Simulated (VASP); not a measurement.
# TaF5 (I4/m) in VASP: single point with PBEsol

Aim: the single point of TaF5 with PBEsol.

Everything below comes from runs of VASP 6.6.1. Logs are shortened: lines on timing, memory, paths and dates and some standing lists are left out, and cuts for length are marked.

### Step 1. The cell of the first run

It takes space group I4/m (No. 87, tetragonal). The conventional cell has a = 6.268 Å, b = 6.268 Å, c = 4.298 Å, α = 90.00°, β = 90.00°, γ = 90.00°. Within 2.5 Å of Ta (site symmetry 4/m) lie 6 F at 1.92 to 2.15 Å. F (site symmetry m) has 1 Ta at 1.92 Å within 2.5 Å. F (site symmetry 4/m) has 2 Ta at 2.15 Å and 12 F at 2.77 to 2.88 Å within 2.9 Å.

### Step 2. Single point, PBEsol

The input, INCAR:

```
PREC = Accurate ; ENCUT = 600
EDIFF = 1E-6 ; ISMEAR = -1
SIGMA = 0.1 ; LREAL = F
LASPH = T ; NELM = 120
ALGO = Normal ; ISIF = 2
LWAVE = F ; LCHARG = F
GGA = PS ; NBANDS = 32
GGA_COMPAT = F
```

The input, KPOINTS:

```
regular mesh
0
Gamma
  7 7 7
```

The input, POSCAR:

```
TaF5
1.0
    0.0000000000      0.0000000000      4.2983400000
    3.1338460000     -3.1338460000      2.1491700000
    3.1338460000      3.1338460000     -2.1491700000
Ta F
1 5
Direct
    0.0000000000      0.0000000000      0.0000000000
    0.1130000000      0.1720000000      0.3980000000
    0.2850000000      0.6020000000      0.1720000000
    0.8870000000      0.8280000000      0.6020000000
    0.7150000000      0.3980000000      0.8280000000
    0.5000000000      0.0000000000      0.0000000000
```

Potentials or basis: VASP PAW PBE potentials, release 64 (Ta_pv, F).

On the command line:

```console
$ cat potpaw_PBE.64/Ta_pv/POTCAR potpaw_PBE.64/F/POTCAR > POTCAR
$ mpirun -np 1 vasp_std > vasp.out
```

OUTCAR:

```text
PREC = Accurate
   ENCUT = 600
   EDIFF = 1E-6
   ISMEAR = -1
   LREAL = F
   LASPH = T
   NELM = 120
   ISIF = 2
   GGA = PS

 ion  position               nearest neighbor table
   1  0.000  0.000  0.000-   2 1.92   3 1.92   4 1.92   5 1.92   6 2.15   6 2.15
   2  0.113  0.172  0.398-   1 1.92
   3  0.285  0.602  0.172-   1 1.92
   4  0.887  0.828  0.602-   1 1.92
   5  0.715  0.398  0.828-   1 1.92
   6  0.500  0.000  0.000-   1 2.15   1 2.15

  LATTYP: Found a body centered tetragonal cell.
 ALAT       =     6.2676920000
 C/A-ratio  =     0.6857931117

  Lattice vectors:

 A1 = (   3.1338460000,  -3.1338460000,  -2.1491700000)
 A2 = (  -3.1338460000,   3.1338460000,  -2.1491700000)
 A3 = (   3.1338460000,   3.1338460000,   2.1491700000)

Analysis of symmetry for initial positions (statically):
=====================================================================
 Subroutine PRICEL returns:
 Original cell was already a primitive cell.

 Routine SETGRP: Setting up the symmetry group for a
 body centered tetragonal supercell.

 Subroutine GETGRP returns: Found  8 space group operations
 (whereof  8 operations were pure point group operations)
 out of a pool of 16 trial point group operations.

The static configuration has the point symmetry C_4h.

Analysis of symmetry for dynamics (positions and initial velocities):
=====================================================================
 Subroutine PRICEL returns:
 Original cell was already a primitive cell.

 Routine SETGRP: Setting up the symmetry group for a
 body centered tetragonal supercell.

 Subroutine GETGRP returns: Found  8 space group operations
 (whereof  8 operations were pure point group operations)
 out of a pool of 16 trial point group operations.

The dynamic configuration has the point symmetry C_4h.

 Subroutine INISYM returns: Found  8 space group operations
 (whereof  8 operations are pure point group operations),
 and found     1 'primitive' translations

----------------------------------------------------------------------------------------

                                     Primitive cell

  volume of cell :      84.4279

[... 94 lines left out ...]
   ENCUT  =  600.0 eV  44.10 Ry    6.64 a.u.   8.58  9.84  9.84*2*pi/ulx,y,z
   NELM   =    120;   NELMIN=  2; NELMDL= -5     # of ELM steps
   EDIFF  = 0.1E-05   stopping-criterion for ELM
   LREAL  =      F    real-space projection
   EDIFFG = 0.1E-04   stopping-criterion for IOM
   NSW    =      0    number of steps for IOM
   IBRION =     -1    ionic relax: 0-MD 1-quasi-New 2-CG
   NFREE  =      0    steps in history (QN), initial steepest desc. (CG)
   ISIF   =      2    stress and relaxation
   ISYM   =      2    0-nonsym 1-usesym 2-fastsym
   POTIM  = 0.5000    time-step for ionic-motion
   TEBEG  =    0.0;   TEEND  =   0.0 temperature during run
   PSTRESS=    0.0 pullay stress
   NELECT =      46.0000    total number of electrons
   NUPDOWN=      -1.0000    fix difference up-down
   EMIN   =  10.00;   EMAX   =-10.00  energy-range for DOS
   EFERMI =   0.00;   METHOD = LEGACY
   ISMEAR =    -1;   SIGMA  =   0.10  broadening in eV -4-tet -1-fermi 0-gaus
   EFERMI_NEDOS =   21; number of points for ismear=-14 and -15
   IALGO  =     38    algorithm
   IMIX   =      4    mixing-type and parameters
     AMIX     =   0.40;   BMIX     =  1.00
     AMIX_MAG =   1.60;   BMIX_MAG =  1.00
  volume/ion in A,a.u.               =      14.07        94.96
  Fermi-wavevector in a.u.,A,eV,Ry     =   1.337105  2.526762 24.325163  1.787849
  Thomas-Fermi vector in A             =   2.465679
   LORBIT       =      0    0 simple, 1 ext, 2 COOP (PROOUT), +10 PAW based schemes
   GGA     = PS    functional components
   LHFCALC =     F    Hartree Fock is set to
   AEXX    =    0.0000 exact exchange contribution
   IVDW    =     0    specifies the selected vdW correction
   LEPSILON=     F    determine dielectric tensor
   LRPA    =     F    only Hartree local field effects (RPA)
 non-spin polarized calculation
  energy-cutoff  :      600.00
  volume of cell :       84.43
 maximum number of plane-waves:      2857
   NGX = 17   NGY = 19   NGZ = 19

 number of electron      45.9999994 magnetization

 Free energy of the ion-electron system (eV)
  ---------------------------------------------------
  ext. energy  EPLUGINS =         0.00000000
  ---------------------------------------------------
  free energy    TOTEN  =       -40.58645415 eV

  energy without entropy =      -40.58645415  energy(sigma->0) =      -40.58645415

 E-fermi :  -0.8983     XC(G=0):  -9.3927

 val. band max:       -3.2198510792   @ k =   0.0000   0.4286   0.2857
 cond. band min:       1.3448689295   @ k =   0.0000   0.4286   0.0000
 fundamental gap:      4.5647200087
 Fermi energy:        -0.8982757757

 k-point     1 :       0.0000    0.0000    0.0000
  band No.  band energies     occupation
      1     -37.1085      2.00000
      2     -37.0128      2.00000
      3     -37.0128      2.00000
      4     -24.3844      2.00000
      5     -23.4642      2.00000
      6     -23.2087      2.00000
[... 829 lines left out ...]
     31      10.8042      0.00000
     32      11.2148      0.00000

 [... further k-points ...]

------------------------ aborting loop because EDIFF is reached ----------------------------------------

  FORCE on cell =-STRESS in cart. coord.  units (eV):
  Direction    XX          YY          ZZ          XY          YZ          ZX
  --------------------------------------------------------------------------------------
  -------------------------------------------------------------------------------------
  Total       -5.1548074     -5.1548074     -7.2959580      0.0000000      0.0000000     -0.0000000
  in kB      -97.8220963    -97.8220963   -138.4544260      0.0000001      0.0000000     -0.0000000
  external PRESSURE =    -111.3662062 kB  Pullay stress =       0.0000000 kB

 VOLUME and BASIS-vectors are now :
 -----------------------------------------------------------------------------
  energy-cutoff  :      600.00
  volume of cell :       84.43
      direct lattice vectors                 reciprocal lattice vectors
     0.000000000  0.000000000  4.298340000     0.000000000  0.159548363  0.232647952
     3.133846000 -3.133846000  2.149170000     0.159548363 -0.159548363  0.000000000
     3.133846000  3.133846000 -2.149170000     0.159548363  0.159548363  0.000000000

 POSITION                                       TOTAL-FORCE (eV/Angst)
 -----------------------------------------------------------------------------------
      0.00000      0.00000      0.00000        -0.000000     -0.000000     -0.000000
      1.78629      0.70825     -0.00000        -1.427472     -0.641341      0.000000
      2.42560     -1.34755      2.14917         0.641341     -1.427472      0.000000
      4.48140     -0.70825      4.29834         1.427472      0.641341     -0.000000
      3.84210      1.34755      2.14917        -0.641341      1.427472      0.000000
      0.00000      0.00000      2.14917        -0.000000     -0.000000     -0.000000
 -----------------------------------------------------------------------------------
    total drift:                                0.000000      0.000000     -0.000000

  FREE ENERGIE OF THE ION-ELECTRON SYSTEM (eV)
  ---------------------------------------------------
  free  energy   TOTEN  =       -40.5864541472 eV

  energy  without entropy=      -40.5864541468  energy(sigma->0) =      -40.58645415
```

stdout:

```text
POSCAR found type information on POSCAR TaF
 POSCAR found :  2 types and       6 ions
 scaLAPACK will be used
 -----------------------------------------------------------------------------
|                                                                             |
|                                                                             |
|     You enforced a specific xc type in the INCAR file but a different       |
|     I HOPE YOU KNOW WHAT YOU ARE DOING!                                     |
|                                                                             |
 -----------------------------------------------------------------------------

 LDA part: xc-table for (Slater+PW92), standard interpolation
 POSCAR, INCAR and KPOINTS ok, starting setup
 FFT: planning ... GRIDC
 FFT: planning ... GRID_SOFT
 FFT: planning ... GRID
 WAVECAR not read
 entering main loop
```

Wall time 2.1 min (1 thread of Intel Xeon (Emerald Rapids), shared host); peak memory 0.31 GiB.

Results:

- Free energy: -40.5865 eV
- Pressure: -11.1 GPa
- Largest force: 1.565 eV/Å
- Band gap on the k mesh: 4.56 eV (least direct gap 4.60 eV)

Forces in eV/Å, atoms in the order of the input:
```
Ta   0.000  0.000  0.000
F   -1.427 -0.641  0.000
F    0.641 -1.427  0.000
F    1.427  0.641  0.000
F   -0.641  1.427  0.000
F    0.000  0.000  0.000
```

Levels at points of the mesh, in eV from the valence-band top:
```
           k point  band 21  band 22  band 23  band 24  band 25  band 26
(0.00, 0.00, 0.00)    -0.28    -0.24    -0.24     4.84     4.84     5.48
```

Caveat: the cell stands under tension; the PAW data sets were made with another functional, which shifts forces and pressure a little; spin-orbit coupling is left out, which moves the levels of the heavy elements. A k mesh can miss the band edges.
